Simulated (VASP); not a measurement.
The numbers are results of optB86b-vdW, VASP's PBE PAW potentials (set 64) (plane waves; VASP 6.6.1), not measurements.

Input for VASP

### INCAR
```
SYSTEM  =  VN
PREC  =  Accurate; ENCUT  =  520; LREAL  =  .FALSE.
LASPH  =  .TRUE.
EDIFF  =  1E-7; NELM  =  100; ALGO  =  Normal
LMAXMIX  =  4
ISMEAR  =  1; SIGMA  =  0.1
GGA  =  MK; LUSE_VDW  =  .TRUE.; AGGAC  =  0.0
PARAM1  =  0.1234; PARAM2  =  1.0
ISIF  =  2
LWAVE  =  .FALSE.; LCHARG  =  .FALSE.
```

POSCAR:
```
VN
1
    0.0000000000     2.0702998751     2.0702998751
    2.0702998751     0.0000000000     2.0702998751
    2.0702998751     2.0702998751     0.0000000000
V N
1 1
Direct
  0.0000000000   0.0000000000   0.0000000000
  0.5000000000   0.5000000000   0.5000000000
```

**KPOINTS**
```
Automatic mesh
0
Gamma
15 15 15
0 0 0
```

POTCAR, in this order: V_sv N (PBE.64 set). Program: vasp_std.

Problem. What will the output report for the number of irreducible k-points (NKPTS), largest plane-wave count, number of space-group operations, FFT grid (NGX, NGY, NGZ)?

Solution. 
```yaml
number of irreducible k-points (NKPTS): 120
largest_plane_wave_count: 531
number_of_space_group_operations: 48
FFT grid (NGX, NGY, NGZ): 24 × 24 × 24
```

The compound is VN in the rock salt structure, which distorts at low temperature. This cell is one point of a volume scan, at 1.03 of the reference volume. The run is not spin-polarised, so no magnetic state was tried. VASP warned that the highest band is occupied, so more bands are needed.
